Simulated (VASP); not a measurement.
# LiCl: the relaxed cell at several levels

Which functional gives the lattice of LiCl as experiment finds it, and is a dearer one worth its cost? The levels: LDA, PBE, r2SCAN, PBE + D3(BJ), r2SCAN + rVV10, r2SCAN + D4, rev-vdW-DF2 and PBE + TS. LASPH is on for some levels and off for others; the table marks which. The start is a cell from a database of measured crystal structures.

Method: LDA; plane waves and PAW (Li_sv, Cl), in the first sound run; inputs show where later runs differ, in VASP 6.6.1.

The database entry behind the starting cell differs from later determinations by our own check (0.1 to 0.3 % short, probably kX units), so it need not match the best structure at ambient conditions.

**1. The structure**

Before any relaxation, the start is as follows. The structure is cubic, space group Fm-3m (No. 225). Conventional cell: a = 5.130 Å, b = 5.130 Å, c = 5.130 Å, α = 90.00°, β = 90.00°, γ = 90.00°. Li has 6 Cl at 2.56 Å nearest. Cl has 6 Li at 2.56 Å nearest. Farther neighbours and most contacts between anions are not listed.

**2. Relaxation with LDA**

Properties are meant for the cell that this level of theory prefers, so cell and atoms are relaxed first (ISIF = 3) until forces and stress are small; EDIFFG sets the threshold. LDA, the lowest rung, knows the local density alone.

File INCAR:

```
SYSTEM = LiCl
PREC = Accurate
ENCUT = 700
EDIFF = 1E-06
NELM = 100
ISMEAR = -1
SIGMA = 0.05
LREAL = .FALSE.
ALGO = Normal
GGA = CA
NBANDS = 11
LORBIT = 11
LWAVE = .FALSE.
LCHARG = .FALSE.
KPAR = 2
IBRION = 2
NSW = 60
ISIF = 3
EDIFFG = -0.01
```

File POSCAR:

```
LiCl
1.0
    0.0000000000      2.5647700000      2.5647700000
    2.5647700000      0.0000000000      2.5647700000
    2.5647700000      2.5647700000      0.0000000000
Li Cl
1 1
Direct
    0.0000000000      0.0000000000      0.0000000000
    0.5000000000      0.5000000000      0.5000000000
```

File KPOINTS:

```
Automatic mesh
0
Gamma
7 7 7
0 0 0
```

Potentials, in the order of the species: Li_sv and Cl (PBE family, release 64).

Launch:

```console
mpirun -np 2 vasp_std
```

Numbers of over 12 decimals in the logs are rounded to 6 here.

The log of the run:

```text
[banner, memory and clock lines left out]
running    2 mpi-ranks, on    1 nodes
 distrk:  each k-point on    1 cores,    2 groups
 distr:  one band on    1 cores,    1 groups

 POSCAR found type information on POSCAR LiCl
 POSCAR found :  2 types and       2 ions
|                                                                             |
|               ----> ADVICE to this user running VASP <----                  |
|                                                                             |
|     You enforced a specific xc type in the INCAR file but a different       |
|     [... a line on the potential file left out ...]
|     I HOPE YOU KNOW WHAT YOU ARE DOING!                                     |
|                                                                             |

 LDA part: xc-table for (Slater(with rela. corr.)+CA(PZ))
 , standard interpolation
 POSCAR, INCAR and KPOINTS ok, starting setup
 FFT: planning ... GRIDC
 FFT: planning ... GRID_SOFT
 FFT: planning ... GRID
 WAVECAR not read
 entering main loop
       N       E                     dE             d eps       ncg     rms          rms(c)
DAV:   1     0.457033296297E+02    0.45703E+02   -0.49981E+03   440   0.104E+03
DAV:   2    -0.539844045176E+01   -0.51102E+02   -0.46986E+02   574   0.160E+02
DAV:   3    -0.810635114131E+01   -0.27079E+01   -0.27022E+01   563   0.401E+01
DAV:   4    -0.816345600987E+01   -0.57105E-01   -0.57047E-01   635   0.593E+00
DAV:   5    -0.816424148554E+01   -0.78548E-03   -0.78546E-03   560   0.694E-01    0.217E+00
DAV:   6    -0.810059370122E+01    0.63648E-01   -0.12003E-01   568   0.168E+00    0.132E+00
DAV:   7    -0.809345058675E+01    0.71431E-02   -0.30338E-02   692   0.960E-01    0.633E-01
DAV:   8    -0.809347061927E+01   -0.20033E-04   -0.29329E-03   686   0.387E-01    0.103E-01
DAV:   9    -0.809344924929E+01    0.21370E-04   -0.22350E-04   570   0.104E-01    0.408E-02
DAV:  10    -0.809345631501E+01   -0.70657E-05   -0.22437E-05   656   0.311E-02    0.163E-02
DAV:  11    -0.809345516729E+01    0.11477E-05   -0.28928E-06   518   0.125E-02    0.209E-03
DAV:  12    -0.809345512379E+01    0.43500E-07   -0.34404E-07   308   0.431E-03
   1 F= -.80934551E+01 E0= -.80934551E+01  d E =-.809346E+01
 curvature:   0.00 expect dE= 0.000E+00 dE for cont linesearch  0.000E+00
 trial: gam= 0.00000 g(F)=  0.229E-66 g(S)=  0.328E-01 ort = 0.000E+00 (trialstep = 0.100E+01)
 search vector abs. value=  0.328E-01
 bond charge predicted
       N       E                     dE             d eps       ncg     rms          rms(c)
DAV:   1    -0.824321339482E+01   -0.14976E+00   -0.22882E+00   440   0.972E+00    0.225E+00
DAV:   2    -0.813148989034E+01    0.11172E+00   -0.26399E-01   520   0.306E+00    0.779E-01
DAV:   3    -0.811949207295E+01    0.11998E-01   -0.50022E-02   485   0.129E+00    0.499E-01
DAV:   4    -0.811872856146E+01    0.76351E-03   -0.12548E-03   760   0.263E-01    0.130E-01
DAV:   5    -0.811865743037E+01    0.71131E-04   -0.21259E-04   642   0.913E-02    0.349E-02
DAV:   6    -0.811865659627E+01    0.83410E-06   -0.38996E-06   498   0.178E-02
   2 F= -.81186566E+01 E0= -.81186566E+01  d E =-.252015E-01
[...]
3 F= -.81265899E+01 E0= -.81265899E+01  d E =-.331347E-01
 curvature:  -0.94 expect dE=-0.313E-03 dE for cont linesearch -0.313E-03
 ZBRENT: extrapolating
 opt :   1.9341  next Energy=    -8.126899 (dE=-0.334E-01)
 bond charge predicted
       N       E                     dE             d eps       ncg     rms          rms(c)
DAV:   1    -0.813133759466E+01   -0.47473E-02   -0.81030E-02   440   0.183E+00    0.418E-01
DAV:   2    -0.812742449705E+01    0.39131E-02   -0.90852E-03   520   0.581E-01    0.148E-01
DAV:   3    -0.812697601605E+01    0.44848E-03   -0.18434E-03   479   0.250E-01    0.942E-02
DAV:   4    -0.812694997816E+01    0.26038E-04   -0.47021E-05   757   0.509E-02    0.242E-02
DAV:   5    -0.812694740822E+01    0.25699E-05   -0.83363E-06   622   0.180E-02    0.695E-03
DAV:   6    -0.812694737929E+01    0.28930E-07   -0.13002E-07   286   0.343E-03
   4 F= -.81269474E+01 E0= -.81269474E+01  d E =-.334923E-01
 curvature:  -0.93 expect dE=-0.398E-08 dE for cont linesearch -0.398E-08
 trial: gam= 0.00000 g(F)=  0.780E-59 g(S)=  0.430E-08 ort =-0.119E-04 (trialstep = 0.119E+01)
 search vector abs. value=  0.440E-08
 reached required accuracy - stopping structural energy minimisation
```

The job ended after 9.8 s (2 MPI ranks of Intel Xeon Platinum 8259CL at 2.50GHz (Skylake/Cascade Lake), shared host; peak memory 0.28 GiB).

Lines that name or quote the potential files are left out of all logs, and their timing lines are given in words.

From OUTCAR (step 2):

```text
ion  position               nearest neighbor table
   1  0.000  0.000  0.000-   2 2.56   2 2.56   2 2.56   2 2.56   2 2.56   2 2.56
   2  0.500  0.500  0.500-   1 2.56   1 2.56   1 2.56   1 2.56   1 2.56   1 2.56

  LATTYP: Found a face centered cubic cell.
 ALAT       =     5.1295400000

 Subroutine GETGRP returns: Found 48 space group operations
 (whereof 48 operations were pure point group operations)

The static configuration has the point symmetry O_h .

 Found     20 irreducible k-points:

   k-points           NKPTS =     20   k-points in BZ     NKDIM =     20   number of bands    NBANDS=     11

   dimension x,y,z NGX =    32 NGY =   32 NGZ =   32
   dimension x,y,z NGXF=    64 NGYF=   64 NGZF=   64

   ENCUT  =  700.0 eV  51.45 Ry    7.17 a.u.   7.82  7.82  7.82*2*pi/ulx,y,z

   NELECT =      10.0000    total number of electrons

 k-points in reciprocal lattice and weights: Automatic mesh
   0.00000000  0.00000000  0.00000000       0.003
   0.14285714  0.00000000  0.00000000       0.023
   0.28571429  0.00000000  0.00000000       0.023
   0.42857143  0.00000000  0.00000000       0.023
   0.14285714  0.14285714  0.00000000       0.017
   0.28571429  0.14285714  0.00000000       0.070
   0.42857143  0.14285714  0.00000000       0.070
  -0.42857143  0.14285714  0.00000000       0.070
  -0.28571429  0.14285714  0.00000000       0.070
[...]
-0.42857143  0.42857143  0.14285714       0.070
  -0.28571429  0.42857143  0.14285714       0.070

 average (electrostatic) potential at core
       1 -60.2585       2 -92.1691

 E-fermi :   2.2048

 k-point     1 :       0.0000    0.0000    0.0000
  band No.  band energies     occupation
      1     -41.0563      2.00000
      2     -12.5502      2.00000
      3       1.1458      2.00000
      4       1.1458      2.00000
      5       1.1458      2.00000
      6       7.7373      0.00000
      7      12.9833      0.00000
      8      12.9833      0.00000
      9      12.9833      0.00000
     10      15.7428      0.00000
    ...

 k-point     2 :       0.1429    0.0000    0.0000
  band No.  band energies     occupation
      1     -41.0553      2.00000
      2     -12.4284      2.00000
      3       0.3633      2.00000
      4       1.0824      2.00000
      5       1.0824      2.00000
      6       8.2854      0.00000
      7      12.0909      0.00000
      8      12.7678      0.00000
      9      12.7678      0.00000
     10      14.2526      0.00000
    ...

 k-point     3 :       0.2857    0.0000    0.0000
  band No.  band energies     occupation
      1     -41.0530      2.00000
      2     -12.1309      2.00000
      3      -1.0552      2.00000
      4       0.9509      2.00000
      5       0.9509      2.00000
      6       8.2605      0.00000
      7      11.3404      0.00000
      8      11.3404      0.00000
      9      12.7006      0.00000
     10      15.6765      0.00000
    ...

  Total        0.0002438      0.0002438      0.0002438     -0.0000000      0.0000000     -0.0000000
  in kB        0.0127369      0.0127369      0.0127369     -0.0000000      0.0000000     -0.0000000
  external PRESSURE =       0.0127369 kB  Pullay stress =       0.0000000 kB

  energy-cutoff  :      700.00
  volume of cell :       30.66
      direct lattice vectors                 reciprocal lattice vectors
    -0.000000000  2.484260454  2.484260454    -0.201267141  0.201267141  0.201267141
     2.484260454  0.000000000  2.484260454     0.201267141 -0.201267141  0.201267141
     2.484260454  2.484260454  0.000000000     0.201267141  0.201267141 -0.201267141

 POSITION                                       TOTAL-FORCE (eV/Angst)
 -----------------------------------------------------------------------------------
     -0.00000      2.48426      2.48426         0.000000      0.000000     -0.000000
      2.48426      2.48426      2.48426        -0.000000     -0.000000      0.000000
 -----------------------------------------------------------------------------------
    total drift:                               -0.000000     -0.000000      0.000000

  FREE ENERGIE OF THE ION-ELECTRON SYSTEM (eV)
  ---------------------------------------------------
  free  energy   TOTEN  =        -8.1269473793 eV

  energy  without entropy=       -8.1269473792  energy(sigma->0) =       -8.12694738

 reached required accuracy - stopping structural energy minimisation

 total charge
# of ion       s       p       d       tot
------------------------------------------
    1        2.012   0.057   0.000   2.069
    2        1.573   3.550   0.000   5.123
--------------------------------------------------
tot          3.586   3.607   0.000   7.193

[... 3 further parts left out ...]
```

The gap is read on the k-mesh alone, so it is an upper bound where the band edges lie off the mesh, and a coarse mesh can show a gap where there is none. The PAW data sets were made with PBE, though LDA sets exist; this is a small mismatch. After so large a change of volume the plane waves of the start cell no longer fit, so the final stress carries a basis-set error. The run keeps the 48 symmetry operations of its start, so it cannot find a distortion of lower symmetry.

Relaxation path:

```csv
step,energy less that of the first step (eV),largest force (eV/Å),pressure (GPa),volume (Å³)
1,0.0000,0.0000,-3.19,33.74
2,-0.0252,0.0000,-1.69,32.13
3,-0.0331,0.0000,-0.35,30.95
4,-0.0335,0.0000,0.00,30.66
```

```
conventional cell, symmetrised  before  after  change
                         a (Å)   5.130  4.969  -3.1 %
                         b (Å)   5.130  4.969  -3.1 %
                         c (Å)   5.130  4.969  -3.1 %
              volume (Å³/atom)   16.87  15.33  -9.1 %
```

The relaxed structure:

```xyz
2
Lattice="0.0000 2.4843 2.4843 2.4843 0.0000 2.4843 2.4843 2.4843 0.0000" Properties=species:S:1:pos:R:3 pbc="T T T"
Li    0.0000    0.0000    0.0000
Cl    2.4843    2.4843    2.4843
```

Numbers from this step:

```
electrons                              : 10
bands                                  : 11
irreducible k-points                   : 20
symmetry operations                    : 48
free energy (TOTEN)                    : -8.127 eV
Fermi energy                           : 2.205 eV
pressure                               : 0.001274 GPa
metallic, judged on the points sampled : no
valence top at k                       : 0, 0, 0
conduction bottom at k                 : 0.4286, 0, 0
least direct gap at k                  : 0, 0, 0
SCF cycles over all ionic steps        : 30
gap on the k-mesh                      : 6.591 eV
least direct gap on the k-mesh         : 6.591 eV
```

It ends with forces that vanish by symmetry and a pressure of 0.00 GPa. The volume lies -9.1 % from that of the database's start, part of which can be the thermal and zero-point expansion of its experiment. LDA is known to overbind. The conventional cell has a = 4.969 Å.

**3. Relaxation with PBE**

This step: PBE; plane waves and PAW (Li_sv, Cl) (VASP 6.6.1).

PBE, the usual starting point, adds the gradient of the density.

Edit INCAR of step 2 so:

```diff
@@ -9,3 +9,3 @@
 ALGO = Normal
-GGA = CA
+GGA = PE
 NBANDS = 11
```

POSCAR is that of step 2.

KPOINTS is that of step 2.

Launch:

```console
mpirun -np 2 vasp_std
```

The log of the run:

```text
[banner, memory and clock lines left out]
running    2 mpi-ranks, on    1 nodes
 distrk:  each k-point on    1 cores,    2 groups
 distr:  one band on    1 cores,    1 groups

 POSCAR found type information on POSCAR LiCl
 POSCAR found :  2 types and       2 ions
 LDA part: xc-table for (Slater+PW92), standard interpolation
 POSCAR, INCAR and KPOINTS ok, starting setup
 FFT: planning ... GRIDC
 FFT: planning ... GRID_SOFT
 FFT: planning ... GRID
 WAVECAR not read
 entering main loop
       N       E                     dE             d eps       ncg     rms          rms(c)
DAV:   1     0.475620079675E+02    0.47562E+02   -0.50099E+03   440   0.104E+03
DAV:   2    -0.468640601637E+01   -0.52248E+02   -0.48076E+02   585   0.162E+02
DAV:   3    -0.739736903978E+01   -0.27110E+01   -0.27053E+01   563   0.403E+01
DAV:   4    -0.744791042959E+01   -0.50541E-01   -0.50493E-01   643   0.570E+00
DAV:   5    -0.744859550708E+01   -0.68508E-03   -0.68506E-03   552   0.602E-01    0.239E+00
DAV:   6    -0.737871441202E+01    0.69881E-01   -0.15762E-01   548   0.198E+00    0.170E+00
DAV:   7    -0.737992468868E+01   -0.12103E-02   -0.50395E-02   647   0.129E+00    0.919E-01
DAV:   8    -0.738400641181E+01   -0.40817E-02   -0.66409E-03   515   0.632E-01    0.143E-01
DAV:   9    -0.738397895152E+01    0.27460E-04   -0.18514E-04   574   0.105E-01    0.488E-02
DAV:  10    -0.738404141052E+01   -0.62459E-04   -0.10773E-04   502   0.768E-02    0.384E-02
DAV:  11    -0.738404209573E+01   -0.68521E-06   -0.87470E-06   617   0.204E-02
   1 F= -.73840421E+01 E0= -.73840421E+01  d E =-.738404E+01
 curvature:   0.00 expect dE= 0.000E+00 dE for cont linesearch  0.000E+00
 trial: gam= 0.00000 g(F)=  0.375E-60 g(S)=  0.260E-03 ort = 0.000E+00 (trialstep = 0.100E+01)
 search vector abs. value=  0.260E-03
 bond charge predicted
       N       E                     dE             d eps       ncg     rms          rms(c)
DAV:   1    -0.738517786156E+01   -0.11365E-02   -0.17556E-02   452   0.840E-01    0.204E-01
DAV:   2    -0.738435446837E+01    0.82339E-03   -0.19536E-03   534   0.267E-01    0.706E-02
DAV:   3    -0.738424881408E+01    0.10565E-03   -0.40837E-04   494   0.112E-01    0.435E-02
DAV:   4    -0.738423747452E+01    0.11340E-04   -0.10737E-05   774   0.246E-02    0.713E-03
DAV:   5    -0.738423595407E+01    0.15204E-05   -0.17870E-06   368   0.867E-03    0.243E-03
DAV:   6    -0.738423607034E+01   -0.11627E-06   -0.10865E-07   247   0.313E-03
   2 F= -.73842361E+01 E0= -.73842361E+01  d E =-.193975E-03
 trial-energy change:   -0.000194  1 .order   -0.000193   -0.000260   -0.000126
 step:   1.9446(harm=  1.9446)  dis= 0.00000  next Energy=    -7.384295 (dE=-0.253E-03)
 bond charge predicted
       N       E                     dE             d eps       ncg     rms          rms(c)
DAV:   1    -0.738512792386E+01   -0.89197E-03   -0.15552E-02   452   0.790E-01    0.189E-01
DAV:   2    -0.738440420500E+01    0.72372E-03   -0.17229E-03   537   0.250E-01    0.658E-02
DAV:   3    -0.738431169557E+01    0.92509E-04   -0.35867E-04   494   0.105E-01    0.415E-02
DAV:   4    -0.738430133904E+01    0.10357E-04   -0.94726E-06   774   0.230E-02    0.669E-03
DAV:   5    -0.738429994953E+01    0.13895E-05   -0.15836E-06   335   0.815E-03    0.222E-03
DAV:   6    -0.738430006273E+01   -0.11320E-06   -0.10645E-07   241   0.312E-03
   3 F= -.73843001E+01 E0= -.73843001E+01  d E =-.257967E-03
 curvature:  -0.97 expect dE=-0.934E-07 dE for cont linesearch -0.934E-07
 trial: gam=-0.01885 g(F)=  0.606E-60 g(S)=  0.961E-07 ort = 0.500E-05 (trialstep = 0.119E+01)
 search vector abs. value=  0.135E-09
 reached required accuracy - stopping structural energy minimisation
```

The job ended after 9.4 s (2 MPI ranks; peak memory 0.31 GiB; 18 s of CPU time).

Parts of OUTCAR (step 3):

```text
The static configuration has the point symmetry O_h .

 Found     20 irreducible k-points:

   NELECT =      10.0000    total number of electrons

 E-fermi :   1.7107

 k-point     1 :       0.0000    0.0000    0.0000
  band No.  band energies     occupation
      1     -43.0147      2.00000
      2     -12.8514      2.00000
      3       0.5160      2.00000
      4       0.5160      2.00000
      5       0.5160      2.00000
      6       6.8041      0.00000
      7      12.4474      0.00000
      8      12.4474      0.00000
      9      12.4474      0.00000
     10      14.9966      0.00000
    ...

 k-point     2 :       0.1429    0.0000    0.0000
  band No.  band energies     occupation
      1     -43.0143      2.00000
      2     -12.7556      2.00000
      3      -0.1400      2.00000
      4       0.4643      2.00000
      5       0.4643      2.00000
      6       7.3671      0.00000
      7      11.5376      0.00000
      8      12.2163      0.00000
      9      12.2163      0.00000
     10      13.6003      0.00000
    ...

  Total        0.0011521      0.0011521      0.0011521      0.0000000      0.0000000      0.0000000
  in kB        0.0542462      0.0542462      0.0542462      0.0000000      0.0000000      0.0000000
  external PRESSURE =       0.0542462 kB  Pullay stress =       0.0000000 kB

  energy-cutoff  :      700.00
  volume of cell :       34.03
      direct lattice vectors                 reciprocal lattice vectors
    -0.000000000  2.571979878  2.571979878    -0.194402765  0.194402765  0.194402765
     2.571979878 -0.000000000  2.571979878     0.194402765 -0.194402765  0.194402765
     2.571979878  2.571979878 -0.000000000     0.194402765  0.194402765 -0.194402765

 POSITION                                       TOTAL-FORCE (eV/Angst)
 -----------------------------------------------------------------------------------
      0.00000      0.00000     -0.00000        -0.000000     -0.000000     -0.000000
      2.57198      2.57198      2.57198         0.000000      0.000000      0.000000
 -----------------------------------------------------------------------------------
    total drift:                               -0.000000     -0.000000      0.000000

  FREE ENERGIE OF THE ION-ELECTRON SYSTEM (eV)
  ---------------------------------------------------
  free  energy   TOTEN  =        -7.3843000627 eV

  energy  without entropy=       -7.3843000627  energy(sigma->0) =       -7.38430006

 total charge
# of ion       s       p       d       tot
------------------------------------------
    1        2.006   0.033   0.000   2.039
    2        1.589   3.590   0.000   5.179
--------------------------------------------------
tot          3.595   3.623   0.000   7.219

[... 8 parts as in an earlier step ...]

[... 5 further parts left out ...]
```

CONTCAR:

```
LiCl
   1.00000000000000
    -0.0000000000000000    2.5719798777846790    2.5719798777846790
     2.5719798777846790   -0.0000000000000000    2.5719798777846790
     2.5719798777846790    2.5719798777846790   -0.0000000000000000
  Li              Cl
     1     1
Direct
     0.0000000000000000    0.0000000000000000    0.0000000000000000
     0.5000000000000000    0.5000000000000000    0.5000000000000000
```

Relaxation path:

| step | energy less that of the first step (eV) | largest force (eV/Å) | pressure (GPa) | volume (Å³) |
| --- | --- | --- | --- | --- |
| 1 | 0.0000 | 0.0000 | 0.28 | 33.74 |
| 2 | -0.0002 | 0.0000 | 0.14 | 33.89 |
| 3 | -0.0003 | 0.0000 | 0.01 | 34.03 |

```
conventional cell, symmetrised  before  after  change
                         a (Å)   5.130  5.144  +0.3 %
                         b (Å)   5.130  5.144  +0.3 %
                         c (Å)   5.130  5.144  +0.3 %
              volume (Å³/atom)   16.87  17.01  +0.8 %
```

Final coordinates:

```
Li Cl
1.0
     0.00000    2.57198    2.57198
     2.57198    0.00000    2.57198
     2.57198    2.57198    0.00000
Li Cl
1 1
Direct
  0.00000 0.00000 0.00000
  0.50000 0.50000 0.50000
```

This step gave:

```
free energy (TOTEN)             : -7.384 eV
Fermi energy                    : 1.711 eV
pressure                        : 0.005425 GPa
conduction bottom at k          : 0, 0, 0
SCF cycles over all ionic steps : 23
gap on the k-mesh               : 6.288 eV
least direct gap on the k-mesh  : 6.288 eV
```

It ends at 17.01 Å³/atom, +0.8 % from the start, with 0.01 GPa left. The conventional cell has a = 5.144 Å.

(Continued in part 2 of 3.)

[Lines on the potential files, build, host, timing and source positions are cut from VASP's logs without a mark.]

[Logs are printed without paths, hosts, clocks, repeated set-up lines and the standing remarks that a program may print on its own settings, such as how far it seeks lower states.]

[Hosts, paths, dates, database ids (printed as entryN), source tags and the programs' standing remarks are cut or masked in the printed files.]

[A measured line is paired with the nearest computed mode of its activity, which favours agreement.]

[In band tables of VASP the shares of atoms and orbitals are scaled to a sum of 1 inside the atoms' spheres.]
